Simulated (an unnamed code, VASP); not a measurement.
# Ga2Se3 (alpha-Ga2Se3 ferroelectric layer bilayer, AB): VASP beside the unnamed code

One calculation is typed for both programs; each brings its own data sets. How far apart do they land? The structure shown is the end of the unnamed-code relaxation below.

Program: the unnamed code. Level of theory: plane waves, with VASP 6.6.1 beside it; PBE with D4. Results are calculated unless marked as measured.

## (1) Starting point

The cell holds 10 atoms: 6 Se and 4 Ga. Cell: a = 3.780 Å, b = 3.780 Å, c = 63.440 Å, α = 90.0°, β = 90.0°, γ = 120.0°. Vacuum lies along c.

## (2) the unnamed code: relaxation, PBE with D4

The unnamed code runs on its default PAW (the set named soft_2) files.

This run makes the geometry at which the two programs are then compared.

Input file input.yaml:

```yaml
crystal:
  lattice:
    - [3.84, 0.0, 0.0]
    - [-1.92, 3.3255375505, 0.0]
    - [0.0, 0.0, 63.4402968873]
  atoms:
    - { symbol: Se, position: [0.0, 0.0, 0.3720033032] }
    - { symbol: Ga, position: [0.3333333333, 0.6666666667, 0.3915416108] }
    - { symbol: Se, position: [0.3333333333, 0.6666666667, 0.4296877122] }
    - { symbol: Ga, position: [0.6666666667, 0.3333333333, 0.4558640149] }
    - { symbol: Se, position: [0.0, 0.0, 0.4755675796] }
    - { symbol: Se, position: [0.6666666667, 0.3333333333, 0.5244324204] }
    - { symbol: Ga, position: [0.0, 0.0, 0.543970728] }
    - { symbol: Se, position: [0.0, 0.0, 0.5821168294] }
    - { symbol: Ga, position: [0.3333333333, 0.6666666667, 0.608293132] }
    - { symbol: Se, position: [0.6666666667, 0.3333333333, 0.6279966968] }
  periodic: [true, true, false]
kpoints:
  mp_grid: { grid: [12, 12, 1] }
hamiltonian:
  xc: pbe
  dispersion: d4
scf:
  occupations: { method: fermi_dirac, width: 0.05 }
  convergence: { dr2_threshold: 1.0e-09 }
relax:
  f_tol: 0.004
  max_steps: 90
  cell: {}
output:
  write_potential: true
  write_density: true
  volumetric_format: npy
```

The run is started by

```console
> dft run input.yaml --threads 4 --pin off --max-ram 12288MiB --backend cpu --events-out ev --progress --plain --runs-dir out
```

Numbers of over 12 decimals in the logs are rounded to 6 here.

What it wrote:

```text
Warning: relax.cell: scf.convergence.dr2_threshold = 1e-9 eV is looser than the 1.4523206452e-10 eV advised for a relaxation that steers and ends on the stress (1e-10 eV for each atom of the cell: 10, times the square of relax.cell.stress_2d_tol = 0.05 N/m over 26.2 Å (the atoms' height at the walk's start and 5 Å past either face), 1.905e-2 GPa, over a crystal's default 0.05). What an SCF threshold leaves in a stress goes as its square root, and in the free energy as the threshold itself, and one threshold admits the most on a small cell: [figures from the program's tests cut] Set scf.convergence.dr2_threshold to 1.4523206452e-10 eV or tighter. [rest of the remark cut]
Engine: dft, x86_64-unknown-linux-gnu
Pseudopotentials: kind: paw
Pseudopotential: Se, paw, valence charge 16, recommended cutoff 420 eV (normal), Se.paw
Pseudopotential: Ga, paw, valence charge 13, recommended cutoff 420 eV (normal), Ga.paw
Functional definition: PBE
  parameter kappa = 0.804
  parameter beta = 0.066725
  exchange = pbe_x(kappa = kappa, mu = beta*pi^2/3)
  correlation = pbe_c(beta = beta)
Crystal: 10 atoms, lattice volume = 810.137 Å³
Basis set: ecut = 420 eV, 15765 PW (Γ), exchange–correlation on 54×54×864 points (8 copies of the dense FFT grid, shifted against one another)
Bands: 89, of which v1, the nominal top of the filled ones, is band 74 counted from 1 (73 counted from 0)
Symmetry: 6 space group operations
Space group: P3m1 (ITA 156), of the structure as read, at distance tolerance 9.3e-5 Å
k-points: 19 of 144 (time reversal used)
Non-local potential: Se, projectors of the file, l = 0: 2, l = 1: 2, l = 2: 3, l = 3: 1
Non-local potential: Ga, projectors of the file, l = 0: 2, l = 1: 2, l = 2: 3, l = 3: 1
PAW form: soft (Blöchl's): semilocal exchange-correlation on the pseudo side does not see the compensation charge
PAW one-centre angular grid: Se, 590 points (default); XC on 64 Gauss nodes
PAW one-centre angular grid: Ga, 590 points (default); XC on 64 Gauss nodes
Initial density: superposition of atomic densities (neutral atoms: chi_scale 0, normalization atom), corrected by the library's trained network
Initial wavefunctions: pseudopotential atomic-orbital guess
Functional: x = pbe(κ = 0.804, μ = 0.219515), c = pbe(β = 0.066725)
SCF iter   1: F=—  HF=-47955.049987 eV  |F-HF|=—  |Δ(HF+E_count)|=         —  Δρ=1.40e-3  dr2=6.00e-1  ethr=1.77e-3  ⟨swp⟩=9.3  Hψ=7451  notcnv=0  defer=73
preconditioner: auto → Resta (q_TF=auto, 2.055 Å⁻¹)  ε∞=1.8  [insulator: Δε(μ)=0.741 eV  Ē_g=13.983 eV  σ=0.050 eV  W_gap=1.00  n_scr=142 (ndim 8)  ℏωp=12.2 eV  f_vac=0.692  D(μ)=0.00/eV (n_scr^D=0)  ε∞_Penn≈1.8  vacuum switching on, ρ_ref=1.4e-2 e/Å³]
SCF iter   2: F=—  HF=-47957.413090 eV  |F-HF|=—  |Δ(HF+E_count)|=    2.36e0  Δρ=2.27e-2  dr2=5.30e2  ethr=4.05e-4  ⟨swp⟩=4.2  Hψ=3001  notcnv=0  defer=142  recentre
preconditioner: auto → LDOS  [metal: Δε(μ)=0.054 eV  Ē_g=13.536 eV  σ=0.050 eV  W_gap=0.25  n_scr=142 (ndim 8)  ℏωp=12.2 eV  f_vac=0.692  D(μ)=5.45/eV (n_scr^D=22)  β→1.0]
SCF iter   3: F=—  HF=-47955.029492 eV  |F-HF|=—  |Δ(HF+E_count)|=    2.38e0  Δρ=9.90e-4  dr2=4.64e-1  ethr=4.05e-4  ⟨swp⟩=3.9  Hψ=2574  notcnv=0  defer=124
SCF iter   4: F=—  HF=-47955.017081 eV  |F-HF|=—  |Δ(HF+E_count)|=   1.24e-2  Δρ=7.21e-4  dr2=3.12e-1  ethr=3.13e-4  ⟨swp⟩=1.8  Hψ=2089  notcnv=0  defer=118
SCF iter   5: F=—  HF=-47955.009830 eV  |F-HF|=—  |Δ(HF+E_count)|=   7.25e-3  Δρ=5.87e-4  dr2=2.42e-1  ethr=2.11e-4  ⟨swp⟩=2.1  Hψ=1995  notcnv=0  defer=118
SCF iter   6: F=—  HF=-47955.005271 eV  |F-HF|=—  |Δ(HF+E_count)|=   4.56e-3  Δρ=4.77e-4  dr2=1.94e-1  ethr=1.63e-4  ⟨swp⟩=1.5  Hψ=1591  notcnv=0  defer=118
SCF iter   7: F=—  HF=-47955.001974 eV  |F-HF|=—  |Δ(HF+E_count)|=   3.30e-3  Δρ=4.03e-4  dr2=1.58e-1  ethr=1.31e-4  ⟨swp⟩=1.1  Hψ=1723  notcnv=0  defer=127
SCF iter   8: F=—  HF=-47954.998637 eV  |F-HF|=—  |Δ(HF+E_count)|=   3.34e-3  Δρ=3.67e-4  dr2=1.32e-1  ethr=1.06e-4  ⟨swp⟩=1.1  Hψ=1676  notcnv=0  defer=136
SCF iter   9: F=—  HF=-47954.996110 eV  |F-HF|=—  |Δ(HF+E_count)|=   2.53e-3  Δρ=3.32e-4  dr2=1.13e-1  ethr=8.93e-5  ⟨swp⟩=1.1  Hψ=1678  notcnv=0  defer=144
SCF iter  10: F=—  HF=-47954.993807 eV  |F-HF|=—  |Δ(HF+E_count)|=   2.30e-3  Δρ=3.16e-4  dr2=8.81e-2  ethr=7.61e-5  ⟨swp⟩=1.1  Hψ=1560  notcnv=0  defer=144
[...]
WARN: The output density's exchange-correlation potential varies sharply where the density is thin. Do not read a vacuum level from v_tot or v_xc, or from such a field of the output density. On a cell that repeats whose density bears no net charge and no dipole along the vacuum's axis use v_es (v_loc + v_h of the components); under efield.dipole_correction with no amplitude use v_es + v_field, which holds any externa [...]
SCF converged after 6 iterations
Free energy (F): -47955.241176 eV
Harris-Foulkes:  -47955.241176 eV  (|F-HF|=1.37e-9)
Internal energy: -47955.237040 eV  (E = F + TS)
E sigma→0 (E₀):  -47955.239108 eV
Entropy (-TS):   -0.004135 eV (-0.414 meV/atom)
Fermi energy:    -4.849330 eV
--- Per-component energies (eV) ---
  E_band       = -4489.777628
  E_kinetic    = 1174.184345
  E_local      = -1585671.473633  (includes V_loc(G=0)·N_el)
  E_nonlocal   = -1868.259589
  E_hartree    = 791520.530794
  E_xc         = -899.640976
  E_vxc        = -818.719422  (∫ρ·V_xc dr)
  E_paw        = -19432.051596  (= ΣΔE_a)
  E_vpaw       = -346.555520  (= ΣTr[D̂ρ^β])
  E_aug_tail   = -0.004051  (compensation charges beyond the density's cutoff)
  E_ewald      = 767225.192707
  E_disp       = -3.715042  (pairwise vdW)
  E_smearing   = -0.004135  (= −TS)
  E_closure    = -0.000000  (closes the sum)
  Σ components = -47955.241176   (vs F -47955.241176, Δ=0.00e0)
--- Forces (eV/Å), atoms counted from 1 ---
  atom   1  Se     0.00000000    -0.00000000     0.00029411
  atom   2  Ga     0.00000000     0.00000000     0.00047371
  atom   3  Se     0.00000000    -0.00000000    -0.00035410
  atom   4  Ga    -0.00000000     0.00000000     0.00087257
  atom   5  Se     0.00000000     0.00000000    -0.00061706
  atom   6  Se     0.00000000    -0.00000000    -0.00042439
  atom   7  Ga     0.00000000     0.00000000    -0.00000128
  atom   8  Se     0.00000000    -0.00000000    -0.00040637
  atom   9  Ga     0.00000000     0.00000000     0.00079510
  atom  10  Se     0.00000000     0.00000000    -0.00063346
  max |Σ_I F_I| component: 1.18e-6 eV/Å
--- 2D stress c σ (N/m, compression-positive) ---
        0.011697       0.000000       0.000000
        0.000000       0.011697       0.000000
        0.000000       0.000000       0.000000
  P = ½ c Tr σ = 0.0117 N/m
--- Band table (eV; the first three rows and the last of 19) ---
  k-point 0: bands = [... 70 lower, -5.3083, -5.3083, -5.1772, -5.1772, -4.7866, -4.0176, -3.2946, -2.8770, ... 11 higher]
  k-point 1: bands = [... 70 lower, -5.9314, -5.6189, -5.3998, -5.0167, -4.3308, -3.5315, -3.0369, -2.4647, ... 11 higher]
  k-point 2: bands = [... 70 lower, -6.0566, -5.9094, -5.8971, -4.9726, -3.8466, -3.1220, -2.8961, -2.2199, ... 11 higher]
  k-point 18: bands = [... 70 lower, -7.4765, -7.0753, -6.4658, -5.5377, -3.9042, -3.4131, -3.0049, -2.4089, ... 11 higher]
  the weakly bound empty levels are not read free of the cell's end (no_gap_told)
--- Relaxed structure (6 steps of the walk, 6 accepted, 1 SCFs on fresh bases) ---
  F+E_penalty+E_count = -47955.24117554 eV   max|allowed force component| = 8.727e-4 eV/Å   (the final SCF, on the basis selected at the relaxed cell)
  cell:  # Å, volume = 785.0382 Å³
    - [3.780049, 0.0, 0]
    - [-1.890025, 3.273619, 0]
    - [0, 0, 63.4402968873]
  atoms:
    - { symbol: Se, position: [0, 0, 0.376409] }
    - { symbol: Ga, position: [0.333333, 0.666667, 0.394619] }
    - { symbol: Se, position: [0.333333, 0.666667, 0.431482] }
    - { symbol: Ga, position: [0.666667, 0.333333, 0.456407] }
    - { symbol: Se, position: [0, 0, 0.476216] }
    - { symbol: Se, position: [0.666667, 0.333333, 0.524691] }
    - { symbol: Ga, position: [0, 0, 0.542798] }
    - { symbol: Se, position: [0, 0, 0.579686] }
    - { symbol: Ga, position: [0.333333, 0.666667, 0.604655] }
    - { symbol: Se, position: [0.666667, 0.333333, 0.624510] }
```

Elapsed: 3.4 min, on 4 threads of Intel Xeon Platinum 8488C (Sapphire Rapids), shared host; peak memory 2.4 GiB.

## (3) VASP: single point, PBE with D4

The same cell, functional, mesh and smearing now go to VASP, with its own data sets.

Lines of VASP's logs that name or quote its potential files are left out.

Input file INCAR:

```
SYSTEM = Ga2Se3
PREC = Accurate
ENCUT = 400
EDIFF = 1E-06
NELM = 120
ISMEAR = -1
SIGMA = 0.05
LREAL = .FALSE.
ALGO = Normal
GGA = PE
IVDW = 13
NBANDS = 54
LORBIT = 11
LWAVE = .FALSE.
LCHARG = .FALSE.
ISIF = 2
LDIPOL = .TRUE.
IDIPOL = 3
DIPOL = 0.5 0.5 0.501
LVHAR = .TRUE.
LASPH = .TRUE.
GGA_COMPAT = .FALSE.
EFERMI = MIDGAP
NELMDL = -8
KPAR = 2
```

Input file POSCAR:

```
Ga2Se3
1.0
    3.7800493478      0.0000000000      0.0000000000
   -1.8900246739      3.2736187628      0.0000000000
    0.0000000000      0.0000000000     63.4402968873
Se Ga
6 4
Direct
    0.0000000000      0.0000000000      0.3764089125
    0.3333333333      0.6666666667      0.4314818940
    0.0000000000      0.0000000000      0.4762160179
    0.6666666667      0.3333333333      0.5246909397
    0.0000000000      0.0000000000      0.5796862441
    0.6666666667      0.3333333333      0.6245102195
    0.3333333333      0.6666666667      0.3946194671
    0.6666666667      0.3333333333      0.4564070605
    0.0000000000      0.0000000000      0.5427979670
    0.3333333333      0.6666666667      0.6046553050
```

Input file KPOINTS:

```
Automatic mesh
0
Gamma
12 12 1
0 0 0
```

Potentials, in the order of the species: Se and Ga_d (PBE family, release 64).

The run is started by

```console
> mpirun -np 2 vasp_std
```

What it wrote:

```text
[banner, memory and clock lines left out]
running    2 mpi-ranks, on    1 nodes
 distrk:  each k-point on    1 cores,    2 groups
 distr:  one band on    1 cores,    1 groups

 POSCAR found type information on POSCAR SeGa
 POSCAR found :  2 types and      10 ions
 LDA part: xc-table for (Slater+PW92), standard interpolation
|                                                                             |
|           W    W    AA    RRRRR   N    N  II  N    N   GGGG   !!!           |
|           W    W   A  A   R    R  NN   N  II  NN   N  G    G  !!!           |
|           W    W  A    A  R    R  N N  N  II  N N  N  G       !!!           |
|           W WW W  AAAAAA  RRRRR   N  N N  II  N  N N  G  GGG   !            |
|           WW  WW  A    A  R   R   N   NN  II  N   NN  G    G                |
|           W    W  A    A  R    R  N    N  II  N    N   GGGG   !!!           |
|                                                                             |
|     One of the lattice vectors is very long (>50 A), but AMIN is rather     |
|     large. This can spoil convergence since charge sloshing might occur     |
|     along the long lattice vector. If problems with convergence are         |
|     observed, try to decrease AMIN to a smaller value (e.g. 0.01).          |
|     Note: This warning only applies if the self-consistency cycle is        |
|     used.                                                                   |
|                                                                             |

 POSCAR, INCAR and KPOINTS ok, starting setup
 FFT: planning ... GRIDC
 FFT: planning ... GRID_SOFT
 FFT: planning ... GRID
 WAVECAR not read
 entering main loop
       N       E                     dE             d eps       ncg     rms          rms(c)
DAV:   1     0.637639244797E+03    0.63764E+03   -0.32354E+04  2524   0.119E+03
DAV:   2     0.527338137198E+02   -0.58491E+03   -0.57182E+03  2762   0.291E+02
DAV:   3    -0.335759036486E+02   -0.86310E+02   -0.85288E+02  2606   0.115E+02
DAV:   4    -0.385497640032E+02   -0.49739E+01   -0.49544E+01  2820   0.319E+01
DAV:   5    -0.386419884659E+02   -0.92224E-01   -0.92130E-01  2748   0.433E+00
DAV:   6    -0.386448769851E+02   -0.28885E-02   -0.28881E-02  3082   0.680E-01
DAV:   7    -0.386449279440E+02   -0.50959E-04   -0.50952E-04  2748   0.870E-02
DAV:   8    -0.386449292555E+02   -0.13115E-05   -0.13115E-05  2682   0.133E-02    0.840E+00
DAV:   9    -0.376116319441E+02    0.10333E+01   -0.18713E+00  3008   0.281E+01    0.553E+00
DAV:  10    -0.376875274352E+02   -0.75895E-01   -0.28861E+00  2592   0.111E+01    0.156E+00
DAV:  11    -0.375782092112E+02    0.10932E+00   -0.90103E-01  2592   0.112E+01    0.887E-01
DAV:  12    -0.375750237614E+02    0.31854E-02   -0.25118E-01  2676   0.369E+00    0.375E-01
DAV:  13    -0.375759082707E+02   -0.88451E-03   -0.59998E-02  2612   0.199E+00    0.194E-01
DAV:  14    -0.375735836028E+02    0.23247E-02   -0.17749E-02  2528   0.127E+00    0.137E-01
[...]
DAV:  23    -0.375742786049E+02   -0.58023E-04   -0.29542E-06  1748   0.527E-03    0.190E-03
DAV:  24    -0.375743046134E+02   -0.26008E-04   -0.10377E-06  1762   0.460E-03    0.935E-04
DAV:  25    -0.375743216572E+02   -0.17044E-04   -0.76194E-07  1552   0.286E-03    0.507E-04
DAV:  26    -0.375743288971E+02   -0.72399E-05   -0.14051E-07  1510   0.257E-03    0.240E-04
DAV:  27    -0.375743325349E+02   -0.36378E-05   -0.68990E-08  1444   0.121E-03    0.192E-04
DAV:  28    -0.375743356578E+02   -0.31229E-05   -0.47504E-08  1458   0.101E-03    0.131E-04
DAV:  29    -0.375743368536E+02   -0.11958E-05   -0.24054E-08  1426   0.616E-04    0.834E-05
DAV:  30    -0.375743378148E+02   -0.96118E-06   -0.19570E-08  1458   0.483E-04
   1 F= -.41289871E+02 E0= -.41287760E+02  d E =-.422325E-02
```

(Part 1 of 2 ends here.)

[Lines on the potential files, build, host, timing and source positions are cut from VASP's logs without a mark.]

[Logs are printed without paths, hosts, clocks, repeated set-up lines and the standing remarks that a program may print on its own settings, such as how far it seeks lower states.]

[Hosts, paths, dates, database ids (printed as entryN), source tags and the programs' standing remarks are cut or masked in the printed files.]

[VASP runs that did not converge can be left out without a line of their own.]
